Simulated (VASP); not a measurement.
## Band-edge properties of BiB

Aim: the gap of BiB, the masses at its band edges and their response to strain. The cell is generated by rule, not measured, and may not be a known phase.

Method: PBE; plane waves and PAW (B, Bi_d), in the first sound run; inputs show where later runs differ, in VASP 6.6.1.

The structure was built from a prototype and need not be the compound's stable phase.

## Step 1: The structure

Symmetry: Fm-3m, No. 225, cubic system. Conventional cell: a = 5.200 Å, b = 5.200 Å, c = 5.200 Å, α = 90.00°, β = 90.00°, γ = 90.00°. Nearest to B lie 6 Bi at 2.60 Å. Bi has 6 B at 2.60 Å nearest. Farther neighbours are not listed.

Coordinates:

```xyz
2
Lattice="0.0000 2.6000 2.6000 2.6000 0.0000 2.6000 2.6000 2.6000 0.0000" Properties=species:S:1:pos:R:3 pbc="T T T"
B     0.0000    0.0000    0.0000
Bi    2.6000    2.6000    2.6000
```

## Step 2: Relaxation of the atoms

The cell is kept as given; the atoms are relaxed first, so that no residual force shifts the band edges.

INCAR reads:

```
SYSTEM = BiB
PREC = Accurate
ENCUT = 420
EDIFF = 1E-06
NELM = 100
ISMEAR = 0
SIGMA = 0.02
LREAL = .FALSE.
ALGO = Normal
GGA = PE
NBANDS = 15
LORBIT = 11
LWAVE = .FALSE.
LCHARG = .FALSE.
KPAR = 4
IBRION = 2
NSW = 40
ISIF = 2
EDIFFG = -0.005
```

POSCAR reads:

```
BiB
1.0
    0.0000000000      2.6000000000      2.6000000000
    2.6000000000      0.0000000000      2.6000000000
    2.6000000000      2.6000000000      0.0000000000
B Bi
1 1
Direct
    0.0000000000      0.0000000000      0.0000000000
    0.5000000000      0.5000000000      0.5000000000
```

KPOINTS reads:

```
Automatic mesh
0
Gamma
10 10 10
0 0 0
```

Potentials, in the order of the species: B and Bi_d (PBE family, release 64).

Command:

```sh
mpirun -np 4 vasp_std
```

What it wrote:

```text
[banner, memory and clock lines left out]
running    4 mpi-ranks, on    1 nodes
 distrk:  each k-point on    1 cores,    4 groups
 distr:  one band on    1 cores,    1 groups

 POSCAR found type information on POSCAR B Bi
 POSCAR found :  2 types and       2 ions
 LDA part: xc-table for (Slater+PW92), standard interpolation
 POSCAR, INCAR and KPOINTS ok, starting setup
 FFT: planning ... GRIDC
 FFT: planning ... GRID_SOFT
 FFT: planning ... GRID
 WAVECAR not read
 entering main loop
       N       E                     dE             d eps       ncg     rms          rms(c)
DAV:   1     0.118112794432E+03    0.11811E+03   -0.89165E+03  1431   0.130E+03
DAV:   2    -0.178945901479E+01   -0.11990E+03   -0.11615E+03  1613   0.322E+02
DAV:   3    -0.842595727595E+01   -0.66365E+01   -0.65808E+01  1711   0.771E+01
DAV:   4    -0.856939648915E+01   -0.14344E+00   -0.14322E+00  1827   0.123E+01
DAV:   5    -0.857413758587E+01   -0.47411E-02   -0.47410E-02  1847   0.195E+00    0.286E+00
DAV:   6    -0.816718425644E+01    0.40695E+00   -0.83174E-01  1786   0.750E+00    0.953E-01
DAV:   7    -0.816166793227E+01    0.55163E-02   -0.11795E-01  1690   0.183E+00    0.481E-01
DAV:   8    -0.816214048196E+01   -0.47255E-03   -0.80696E-03  1767   0.121E+00    0.758E-02
DAV:   9    -0.816179741378E+01    0.34307E-03   -0.91036E-04  2032   0.386E-01    0.319E-02
DAV:  10    -0.816178779550E+01    0.96183E-05   -0.17257E-04  1890   0.149E-01    0.122E-02
DAV:  11    -0.816178992384E+01   -0.21283E-05   -0.21655E-05  1912   0.568E-02    0.582E-03
DAV:  12    -0.816178775675E+01    0.21671E-05   -0.25993E-06  1437   0.202E-02    0.830E-04
DAV:  13    -0.816178779929E+01   -0.42532E-07   -0.30938E-07   859   0.411E-03
   1 F= -.81617878E+01 E0= -.81611144E+01  d E =-.816179E+01
 curvature:   0.00 expect dE= 0.000E+00 dE for cont linesearch  0.000E+00
 trial: gam= 0.00000 g(F)=  0.371E-58 g(S)=  0.000E+00 ort = 0.000E+00 (trialstep = 0.100E+01)
 search vector abs. value=  0.100E-09
 reached required accuracy - stopping structural energy minimisation
```

The job ended after 8.2 s (4 MPI ranks of AMD EPYC 7R43, shared host; peak memory 0.49 GiB).

Lines that name or quote the potential files are left out of all logs, and their timing lines are given in words.

Parts of OUTCAR (step 2):

```text
ion  position               nearest neighbor table
   1  0.000  0.000  0.000-   2 2.60   2 2.60   2 2.60   2 2.60   2 2.60   2 2.60
   2  0.500  0.500  0.500-   1 2.60   1 2.60   1 2.60   1 2.60   1 2.60   1 2.60

  LATTYP: Found a face centered cubic cell.
 ALAT       =     5.2000000000

 Subroutine GETGRP returns: Found 48 space group operations
 (whereof 48 operations were pure point group operations)

The static configuration has the point symmetry O_h .

 Found     47 irreducible k-points:

   k-points           NKPTS =     47   k-points in BZ     NKDIM =     47   number of bands    NBANDS=     15

   dimension x,y,z NGX =    28 NGY =   28 NGZ =   28
   dimension x,y,z NGXF=    56 NGYF=   56 NGZF=   56

   ENCUT  =  420.0 eV  30.87 Ry    5.56 a.u.   6.14  6.14  6.14*2*pi/ulx,y,z

   NELECT =      18.0000    total number of electrons

 k-points in reciprocal lattice and weights: Automatic mesh
   0.00000000  0.00000000  0.00000000       0.001
   0.10000000  0.00000000  0.00000000       0.008
   0.20000000  0.00000000  0.00000000       0.008
   0.30000000  0.00000000  0.00000000       0.008
   0.40000000  0.00000000  0.00000000       0.008
   0.50000000  0.00000000  0.00000000       0.004
   0.10000000  0.10000000  0.00000000       0.006
   0.20000000  0.10000000  0.00000000       0.024
   0.30000000  0.10000000  0.00000000       0.024
[...]
-0.30000000  0.40000000  0.20000000       0.024
  -0.30000000  0.50000000  0.20000000       0.012

 average (electrostatic) potential at core
       1 -24.7247       2-102.3265

 E-fermi :   8.6228

 k-point     1 :       0.0000    0.0000    0.0000
  band No.  band energies     occupation
    ...
      5     -14.1822      2.00000
      6      -5.7981      2.00000
      7       8.5475      2.00000
      8       8.5475      2.00000
      9       8.5475      2.00000
     10       9.0752      0.00000
     11      15.4844      0.00000
     12      15.4844      0.00000
     13      15.4844      0.00000
     14      17.1829      0.00000
    ...

 k-point     2 :       0.1000    0.0000    0.0000
  band No.  band energies     occupation
    ...
      5     -14.1830      2.00000
      6      -5.6375      2.00000
      7       6.9349      2.00000
      8       8.5853      1.99202
      9       8.5853      1.99202
     10      10.2480      0.00000
     11      14.6538      0.00000
     12      14.8202      0.00000
     13      14.8202      0.00000
     14      16.3897      0.00000
    ...

 k-point     3 :       0.2000    0.0000    0.0000
  band No.  band energies     occupation
    ...
      3     -14.2126      2.00000
      4     -14.1746      2.00000
      5     -14.1746      2.00000
      6      -5.1601      2.00000
      7       4.8612      2.00000
      8       8.7135      0.00000
      9       8.7135      0.00000
     10      11.0603      0.00000
     11      13.4783      0.00000
     12      13.5430      0.00000
    ...

  Total        0.8559210      0.8559210      0.8559210      0.0000000     -0.0000000      0.0000000
  in kB       39.0116407     39.0116407     39.0116407      0.0000000     -0.0000000      0.0000000
  external PRESSURE =      39.0116407 kB  Pullay stress =       0.0000000 kB

  energy-cutoff  :      420.00
  volume of cell :       35.15
      direct lattice vectors                 reciprocal lattice vectors
     0.000000000  2.600000000  2.600000000    -0.192307692  0.192307692  0.192307692
     2.600000000  0.000000000  2.600000000     0.192307692 -0.192307692  0.192307692
     2.600000000  2.600000000  0.000000000     0.192307692  0.192307692 -0.192307692

 POSITION                                       TOTAL-FORCE (eV/Angst)
 -----------------------------------------------------------------------------------
      0.00000      0.00000      0.00000        -0.000000      0.000000      0.000000
      2.60000      2.60000      2.60000         0.000000     -0.000000     -0.000000
 -----------------------------------------------------------------------------------
    total drift:                                0.000000      0.000000      0.000000

  FREE ENERGIE OF THE ION-ELECTRON SYSTEM (eV)
  ---------------------------------------------------
  free  energy   TOTEN  =        -8.1617877993 eV

  energy  without entropy=       -8.1604410490  energy(sigma->0) =       -8.16111442

 reached required accuracy - stopping structural energy minimisation

 total charge
# of ion       s       p       d       tot
------------------------------------------
    1        0.746   0.862   0.000   1.609
    2        1.502   1.342   9.983  12.827
--------------------------------------------------
tot          2.248   2.204   9.983  14.435

[... 3 further parts left out ...]
```

The run keeps the 48 symmetry operations of its start, so it cannot find a distortion of lower symmetry.

The forces vanish from the start, and no atom moves.

Numbers from this step:

```
SCF cycles              : 13
electrons               : 18
bands                   : 15
irreducible k-points    : 47
symmetry operations     : 48
free energy (TOTEN)     : -8.162 eV
energy at zero smearing : -8.161 eV
Fermi energy            : 8.623 eV
pressure                : 3.901 GPa
metallic                : yes
```

## Step 3: Bands on a dense mesh

A dense even mesh and a path are solved together, since either alone can miss a band edge.

Changes to INCAR since step 2:

```diff
@@ -10,3 +10,3 @@
 GGA = PE
-NBANDS = 15
+NBANDS = 21
 LORBIT = 11
@@ -15,5 +15,2 @@
 KPAR = 4
-IBRION = 2
-NSW = 40
 ISIF = 2
-EDIFFG = -0.005
```

POSCAR is that of step 2.

KPOINTS reads:

```
Automatic mesh
0
Gamma
14 14 14
0 0 0
```

KPOINTS_OPT reads:

```
Line mode
24
Line-mode
Reciprocal
  0.00000000   0.00000000   0.00000000 GAMMA
  0.50000000   0.00000000   0.50000000 X

  0.50000000   0.00000000   0.50000000 X
  0.50000000   0.25000000   0.75000000 W

  0.50000000   0.25000000   0.75000000 W
  0.37500000   0.37500000   0.75000000 K

  0.37500000   0.37500000   0.75000000 K
  0.00000000   0.00000000   0.00000000 GAMMA

  0.00000000   0.00000000   0.00000000 GAMMA
  0.50000000   0.50000000   0.50000000 L

  0.50000000   0.50000000   0.50000000 L
  0.62500000   0.25000000   0.62500000 U

  0.62500000   0.25000000   0.62500000 U
  0.50000000   0.25000000   0.75000000 W

  0.50000000   0.25000000   0.75000000 W
  0.50000000   0.50000000   0.50000000 L

  0.50000000   0.50000000   0.50000000 L
  0.37500000   0.37500000   0.75000000 K

  0.62500000   0.25000000   0.62500000 U
  0.50000000   0.00000000   0.50000000 X
```

Command:

```sh
mpirun -np 4 vasp_std
```

What it wrote:

```text
[... set-up lines as in an earlier step ...]
 entering main loop
       N       E                     dE             d eps       ncg     rms          rms(c)
DAV:   1     0.141029616755E+03    0.14103E+03   -0.81869E+03  4586   0.918E+02
DAV:   2     0.214497811528E+01   -0.13888E+03   -0.13124E+03  4597   0.288E+02
DAV:   3    -0.835874830839E+01   -0.10504E+02   -0.10382E+02  5193   0.723E+01
DAV:   4    -0.858745176615E+01   -0.22870E+00   -0.22855E+00  5352   0.108E+01
DAV:   5    -0.859455034765E+01   -0.70986E-02   -0.70980E-02  5604   0.194E+00    0.290E+00
DAV:   6    -0.817865632508E+01    0.41589E+00   -0.70884E-01  5913   0.543E+00    0.936E-01
DAV:   7    -0.817394656403E+01    0.47098E-02   -0.97983E-02  5332   0.126E+00    0.490E-01
DAV:   8    -0.817458131053E+01   -0.63475E-03   -0.75710E-03  5892   0.861E-01    0.893E-02
DAV:   9    -0.817409237134E+01    0.48894E-03   -0.12557E-03  6454   0.336E-01    0.305E-02
DAV:  10    -0.817409304644E+01   -0.67509E-06   -0.11147E-04  5423   0.691E-02    0.115E-02
DAV:  11    -0.817409514397E+01   -0.20975E-05   -0.68801E-06  5521   0.243E-02    0.604E-03
DAV:  12    -0.817409363343E+01    0.15105E-05   -0.48624E-07  4141   0.652E-03    0.798E-04
DAV:  13    -0.817409372585E+01   -0.92412E-07   -0.69637E-08  3354   0.194E-03
   1 F= -.81740937E+01 E0= -.81738992E+01  d E =-.389073E-03
 Start KPOINTS_OPT (optional k-point list driver)
k-point batch [1-104\240]
       N       E                     dE             ncg
DAV:   1     0.335469539438E+04   -0.44176E+05     4525
DAV:   2    -0.110775442014E+05   -0.14432E+05     4615
DAV:   3    -0.121496892632E+05   -0.10721E+04     5225
DAV:   4    -0.121728276590E+05   -0.23138E+02     5515
DAV:   5    -0.121734679876E+05   -0.64033E+00     5648
DAV:   6    -0.121735008377E+05   -0.32850E-01     6386
DAV:   7    -0.121735010718E+05   -0.23412E-03     5728
DAV:   8    -0.121735010787E+05   -0.69020E-05     4457
DAV:   9    -0.121735010792E+05   -0.45868E-06     3758
[...]
k-point batch [209-240\240]
       N       E                     dE             ncg
DAV:   1     0.444434212633E+05   -0.19496E+05     1398
DAV:   2     0.401118236280E+05   -0.43316E+04     1411
DAV:   3     0.397907606673E+05   -0.32106E+03     1747
DAV:   4     0.397838690640E+05   -0.68916E+01     1682
DAV:   5     0.397836665738E+05   -0.20249E+00     1862
DAV:   6     0.397836554693E+05   -0.11105E-01     1969
DAV:   7     0.397836554192E+05   -0.50065E-04     1821
DAV:   8     0.397836554185E+05   -0.69130E-06     1449
```

Run time: 45 s. Hardware: 4 MPI ranks; peak memory 0.77 GiB; 2.9 min of CPU time.

Parts of OUTCAR (step 3):

```text
The static configuration has the point symmetry O_h .

 Found    104 irreducible k-points:

   k-points           NKPTS =    104   k-points in BZ     NKDIM =    104   number of bands    NBANDS=     21

   NELECT =      18.0000    total number of electrons

 E-fermi :   8.6169

 k-point     1 :       0.0000    0.0000    0.0000
  band No.  band energies     occupation
    ...
      5     -14.1763      2.00000
      6      -5.7967      2.00000
      7       8.5465      2.00000
      8       8.5465      2.00000
      9       8.5465      2.00000
     10       9.0745      0.00000
     11      15.4855      0.00000
     12      15.4855      0.00000
     13      15.4855      0.00000
     14      17.1834      0.00000
    ...

 k-point     2 :       0.0714    0.0000    0.0000
  band No.  band energies     occupation
    ...
      5     -14.1769      2.00000
      6      -5.7147      2.00000
      7       7.4898      2.00000
      8       8.5655      1.99972
      9       8.5655      1.99972
     10       9.9060      0.00000
     11      15.0041      0.00000
     12      15.1177      0.00000
     13      15.1177      0.00000
     14      16.4903      0.00000
    ...

  Total        0.8777983      0.8777983      0.8777983      0.0000000     -0.0000000      0.0000000
  in kB       40.0087774     40.0087774     40.0087774      0.0000000     -0.0000000      0.0000000
  external PRESSURE =      40.0087774 kB  Pullay stress =       0.0000000 kB

 POSITION                                       TOTAL-FORCE (eV/Angst)
 -----------------------------------------------------------------------------------
      0.00000      0.00000      0.00000         0.000000      0.000000     -0.000000
      2.60000      2.60000      2.60000        -0.000000     -0.000000      0.000000
 -----------------------------------------------------------------------------------
    total drift:                                0.000000      0.000000      0.000000

  FREE ENERGIE OF THE ION-ELECTRON SYSTEM (eV)
  ---------------------------------------------------
  free  energy   TOTEN  =        -8.1740937258 eV

  energy  without entropy=       -8.1737046528  energy(sigma->0) =       -8.17389919

 total charge
# of ion       s       p       d       tot
------------------------------------------
    1        0.747   0.861   0.000   1.608
    2        1.502   1.343   9.983  12.828
--------------------------------------------------
tot          2.249   2.205   9.983  14.437

[... 6 parts as in an earlier step ...]

[... 6 further parts left out ...]
```

Numbers from this step:

* bands: 21
* irreducible k-points: 104
* free energy (TOTEN): -8.174 eV
* energy at zero smearing: -8.174 eV
* Fermi energy: 8.617 eV
* pressure: 4.001 GPa

Electronic bands along the path, in eV, zero at the Fermi level; # counts the bands kept:

```
          point     #1     #2     #3     #4    #5    #6    #7
              Γ  -0.07  -0.07  -0.07   0.46  6.87  6.87  6.87
0.48 of the way  -3.26  -1.63  -1.63  -0.14  5.25  5.95  7.17
              X  -6.35  -3.95  -2.97  -2.97  4.04  8.78  8.78
0.52 of the way  -5.96  -5.58  -3.76  -0.41  5.21  6.70  8.85
              W  -6.28  -5.00  -5.00   2.18  3.97  7.25  7.25
0.52 of the way  -6.52  -5.49  -3.56   0.77  5.15  6.45  8.17
              K  -6.64  -5.63  -2.12  -0.77  5.79  6.73  8.41
0.52 of the way  -4.90  -2.28   1.25   2.57  2.89  4.11  6.09
              Γ  -0.07  -0.07  -0.07   0.46  6.87  6.87  6.87
0.52 of the way  -5.03   0.23   0.23   2.66  4.13  4.13  4.29
              L  -8.51   1.08   1.08   1.99  1.99  2.95  3.07
0.48 of the way  -8.02  -2.50  -0.69   0.55  4.25  4.74  6.74
              U  -6.64  -5.63  -2.12  -0.77  5.79  6.73  8.41
0.48 of the way  -6.52  -5.49  -3.56   0.77  5.15  6.45  8.17
              W  -6.28  -5.00  -5.00   2.18  3.97  7.25  7.25
0.48 of the way  -7.75  -2.90  -2.52   1.93  3.09  6.32  7.22
              L  -8.51   1.08   1.08   1.99  1.99  2.95  3.07
0.48 of the way  -8.02  -2.50  -0.69   0.55  4.25  4.74  6.74
              K  -6.64  -5.63  -2.12  -0.77  5.79  6.73  8.41
      jump to U  -6.64  -5.63  -2.12  -0.77  5.79  6.73  8.41
0.52 of the way  -6.18  -5.17  -2.77  -1.94  4.58  8.21  8.55
              X  -6.35  -3.95  -2.97  -2.97  4.04  8.78  8.78
```

Of the projections kept (B, Bi), the largest for each band there; the rest of the weight can lie on other orbitals:

```csv
point,#1,#2,#3,#4,#5,#6,#7
Γ,B 0.60,B 0.60,B 0.60,B 0.59,Bi 0.77,Bi 0.77,Bi 0.77
X,Bi 0.69,B 0.69,Bi 0.59,Bi 0.59,Bi 1.00,B 0.52,B 0.52
W,B 0.72,Bi 0.67,Bi 0.67,B 0.76,Bi 0.78,B 0.77,B 0.77
K,B 0.65,Bi 0.68,Bi 0.58,B 0.52,B 0.69,Bi 0.57,Bi 0.71
Γ,B 0.60,B 0.60,B 0.60,B 0.59,Bi 0.77,Bi 0.77,Bi 0.77
L,B 0.57,B 0.83,B 0.83,Bi 1.00,Bi 1.00,B 0.62,B 0.50
```

The electronic bands as a text plot (rows in eV, shown from -8.0 to 6.7 only):

```
    6.4 |  * *       * ***  **  ** *           ***           *
    5.8 |   *       *   ***   **    *         **     **   * **
    5.2 | * **         *  **    *    *     * *  *     *    *  *
    4.6 |  *  **   * *      *  *      *     *    *     *   *   *
    4.0 |       ***   *    * **       **   **     **     **     *
    3.3 |                   * *        *****        *  ****
    2.7 |                    ***      ****           ** **
    2.1 | **          *      *  *   **   **       *******
    1.5 |            *      **     *             *     * *
    0.9 |*  *          *   *  ** *      ****            * *
    0.3 |           *     * *   *** ****   ***  *      * * *
   -0.3 |**             ** *    ****          *           * **
   -0.9 |  ***     *           * * *       **  *      *    *  *
   -1.6 | *  *            *                  **       *   * *
   -2.2 |  *  *   *      *    * *   *          *     *       ***
   -2.8 |   * *****     *    *              *        *         **
   -3.4 |    * *   *        *  *     *          *   *      *
   -4.0 |     * **  *  *   *                 *   *  *           *
   -4.6 |      *  *  **       *                    *        *
   -5.2 |          * *** **  *        *       * ***          * *
   -5.9 |       *  **   *                      *              *
   -6.5 |        **  ****   *          *       *****          ***
   -7.1 |                ***                  *     *       **
   -7.7 |                               *    *       *     *
         Γ       X    W  K        Γ      L     U  W     L   K|U X
```

At 4.0 GPa the cell is away from the equilibrium volume of this level: left free, it would expand.

[end of part 1 of 3]

[Lines on the potential files, build, host, timing and source positions are cut from VASP's logs without a mark.]

[Logs are printed without paths, hosts, clocks, repeated set-up lines and the standing remarks that a program may print on its own settings, such as how far it seeks lower states.]

[Hosts, paths, dates, database ids (printed as entryN), source tags and the programs' standing remarks are cut or masked in the printed files.]

[In band tables of VASP the shares of atoms and orbitals are scaled to a sum of 1 inside the atoms' spheres.]
